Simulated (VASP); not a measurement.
Level of theory: PBE0 hybrid, VASP's PBE PAW potentials (set 64) (plane waves; VASP 6.6.1).

VASP input:

### INCAR
```
SYSTEM=CdI2
PREC=Accurate; ENCUT=520; LREAL=F
LASPH=T; ISYM=3
EDIFF=1E-6; NELM=60; ALGO=Normal
LMAXMIX=4
ISMEAR=0; SIGMA=0.05
GGA=PE; LHFCALC=T; AEXX=0.25
HFRCUT=-1; PRECFOCK=Fast
ISIF=2
LWAVE=F; LCHARG=F
```

### POSCAR
```
CdI2
7.562810
  0.2867176762  -0.4966096232   0.0000000000
  0.2867176762   0.4966096232   0.0000000000
  0.0000000000   0.0000000000   1.0000000214
Cd I
1 2
Cartesian
  0.2867176762  -0.4966096232   0.0000000000
  0.2867176762   0.1655368721   0.2275839499
  0.2867176762  -0.1655368721   0.7724160715
```

KPOINTS_OPT:
```
named points and PBE's band edges
10
Reciprocal
  0.000000   0.000000   0.000000 1 ! GAMMA
  0.000000   0.000000   0.500000 1 ! A
  0.333330   0.333330   0.000000 1 ! K
  0.333330   0.333330   0.500000 1 ! H
  0.500000   0.000000   0.000000 1 ! M
  0.500000   0.000000   0.500000 1 ! L
  0.166670   0.000000   0.000000 1 ! near an edge
  0.111110   0.000000   0.000000 1 ! near an edge
  0.222220   0.000000   0.000000 1 ! near an edge
  0.444440   0.000000   0.500000 1 ! near an edge
```

**KPOINTS**
```
kpoints
0
Gamma
4 4 2
```

POTCAR, in this order: Cd I (PBE.64 set). Program: vasp_std. Read from the step before: WAVECAR.

What VASP printed:

**OUTCAR**
```
 ion  position               nearest neighbor table
   1  0.000  0.000  0.000-   2 3.04   3 3.04   3 3.04   2 3.04   3 3.04   2 3.04
   2  0.333  0.667  0.228-   1 3.04   1 3.04   1 3.04
   3  0.667  0.333  0.772-   1 3.04   1 3.04   1 3.04
  LATTYP: Found a hexagonal cell.
 ALAT       =     4.3367828832
 C/A-ratio  =     1.7438756713
 Subroutine PRICEL returns:
 Original cell was already a primitive cell.
 Subroutine GETGRP returns: Found 12 space group operations
The static configuration has the point symmetry D_3d.
The dynamic configuration has the point symmetry D_3d.
 Subroutine INISYM returns: Found 12 space group operations
 Subroutine IBZKPT returns following result:
 Found      8 irreducible k-points:

 Following reciprocal coordinates:
            Coordinates               Weight
  0.000000  0.000000  0.000000      1.000000
  0.250000  0.000000  0.000000      6.000000
  0.500000  0.000000  0.000000      3.000000
  0.250000  0.250000  0.000000      6.000000
  0.000000  0.000000  0.500000      1.000000
  0.250000  0.000000  0.500000      6.000000
  0.500000  0.000000  0.500000      3.000000
  0.250000  0.250000  0.500000      6.000000
 Subroutine IBZKPT_HF returns following result:
   k-points           NKPTS =      8   k-points in BZ     NKDIM =     32   number of bands    NBANDS=     17
   number of dos      NEDOS =    301   number of ions     NIONS =      3
   total plane-waves  NPLWV =  57344
   dimension x,y,z NGX =    32 NGY =   32 NGZ =   56
   dimension x,y,z NGXF=    64 NGYF=   64 NGZF=  112
   ions per type =               1   2
   PREC   = accura    normal or accurate (medium, high low for compatibility)
   ISTART =      1    job   : 0-new  1-cont  2-samecut
   ICHARG =      0    charge: 1-file 2-atom 10-const
   ISPIN  =      1    spin polarized calculation?
   LNONCOLLINEAR =      F non collinear calculations
   LSORBIT =      F    spin-orbit coupling
   INIWAV =      1    electr: 0-lowe 1-rand  2-diag
   ENCUT  =  520.0 eV  38.22 Ry    6.18 a.u.   8.06  8.06 14.06*2*pi/ulx,y,z
   NELM   =     60;   NELMIN=  2; NELMDL=  0     # of ELM steps
   EDIFF  = 0.1E-05   stopping-criterion for ELM
   LREAL  =      F    real-space projection
   NLSPLINE    = F    spline interpolate recip. space projectors
   LMAXMIX     =    4 max onsite mixed and CHGCAR
   VOSKOWN=      0    Vosko Wilk Nusair interpolation
   EDIFFG = 0.1E-04   stopping-criterion for IOM
   NSW    =      0    number of steps for IOM
   NBLOCK =      1;   KBLOCK =      1    inner block; outer block
   IBRION =     -1    ionic relax: 0-MD 1-quasi-New 2-CG
   NFREE  =      0    steps in history (QN), initial steepest desc. (CG)
   ISIF   =      2    stress and relaxation
   ISYM   =      3    0-nonsym 1-usesym 2-fastsym
   TEIN   =    0.0    initial temperature
   TEBEG  =    0.0;   TEEND  =   0.0 temperature during run
   SMASS  =  -3.00    Nose mass-parameter (am)
   PSTRESS=    0.0 pullay stress
   NELECT =      26.0000    total number of electrons
   EFERMI =   0.00;   METHOD = LEGACY
   ISMEAR =     0;   SIGMA  =   0.05  broadening in eV -4-tet -1-fermi 0-gaus
   IALGO  =     38    algorithm
   LDIAG  =      T    sub-space diagonalisation (order eigenvalues)
   IMIX   =      1    mixing-type and parameters
     AMIX     =   0.40;   BMIX     =  1.00
     AMIX_MAG =   1.60;   BMIX_MAG =  1.00
     AMIN     =   0.10
   GGA     = PE    functional components
   VOSKOWN =     0    Vosko Wilk Nusair interpolation
   LHFCALC =     T    Hartree Fock is set to
   NKREDX  =     1    reduce k-point grid by
   AEXX    =    0.2500 exact exchange contribution
   HFSCREEN=    0.0000 screening length (either q_TF or 0.3 A-1)
   HFRCUT  =   -1.0000 spherical cutoff for potential kernel
   AGGAX   =    0.7500 GGA exchange part
...
```

### OSZICAR
```
       N       E                     dE             d eps       ncg     rms          rms(c)
DAV:   1    -0.774426729861E+01   -0.77443E+01   -0.93412E-01   272   0.752E+00    0.489E+00
DAV:   2    -0.775874400983E+01   -0.14477E-01   -0.49240E-02   301   0.202E+00    0.340E+00
DAV:   3    -0.775629812509E+01    0.24459E-02   -0.41530E-03   300   0.588E-01    0.200E+00
DAV:   4    -0.775543517799E+01    0.86295E-03   -0.10914E-03   292   0.271E-01    0.118E+00
DAV:   5    -0.775522521259E+01    0.20997E-03   -0.29404E-04   300   0.133E-01    0.685E-01
DAV:   6    -0.775516648830E+01    0.58724E-04   -0.67402E-05   302   0.650E-02    0.400E-01
DAV:   7    -0.775514727489E+01    0.19213E-04   -0.18840E-05   367   0.335E-02    0.233E-01
DAV:   8    -0.775514194443E+01    0.53305E-05   -0.69119E-06   321   0.185E-02    0.134E-01
DAV:   9    -0.775514095355E+01    0.99088E-06   -0.22119E-06   264   0.103E-02
   1 F= -.77551410E+01 E0= -.77551410E+01  d E =-.338459E-11
       N       E                     dE             ncg
       N       E                     dE             ncg
```

**OUTCAR**
```
------------------------ aborting loop because EDIFF is reached ----------------------------------------
  FORCE on cell =-STRESS in cart. coord.  units (eV):
  Direction    XX          YY          ZZ          XY          YZ          ZX
  --------------------------------------------------------------------------------------
  Total       -0.5886746     -0.5886747     -0.6440346      0.0000000      0.0000000      0.0000000
  in kB       -7.6566134     -7.6566146     -8.3766541      0.0000000      0.0000000      0.0000000
  external PRESSURE =      -7.8966274 kB  Pullay stress =       0.0000000 kB
  volume of cell :      123.18
      direct lattice vectors                 reciprocal lattice vectors
     2.168391309 -3.755764224  0.000000000     0.230585687 -0.133128698  0.000000000
     2.168391309  3.755764224  0.000000000     0.230585687  0.133128698  0.000000000
     0.000000000  0.000000000  7.562810162     0.000000000  0.000000000  0.132225982
  FREE ENERGIE OF THE ION-ELECTRON SYSTEM (eV)
  ---------------------------------------------------
  free  energy   TOTEN  =        -7.7551409536 eV

  energy  without entropy=       -7.7551409535  energy(sigma->0) =       -7.75514095

  exchange ACFDT corr.  =         0.00000000  see jH, gK, PRB 81, 115126
```
(Selected blocks of OUTCAR.)

Without a dispersion term in the relaxation, distances and binding between the weakly bound layers, chains or molecules are unreliable, and so is what depends on them.

The compound is CdI2 in the 1T layered structure. It was relaxed first, which changed the volume by +15 %.
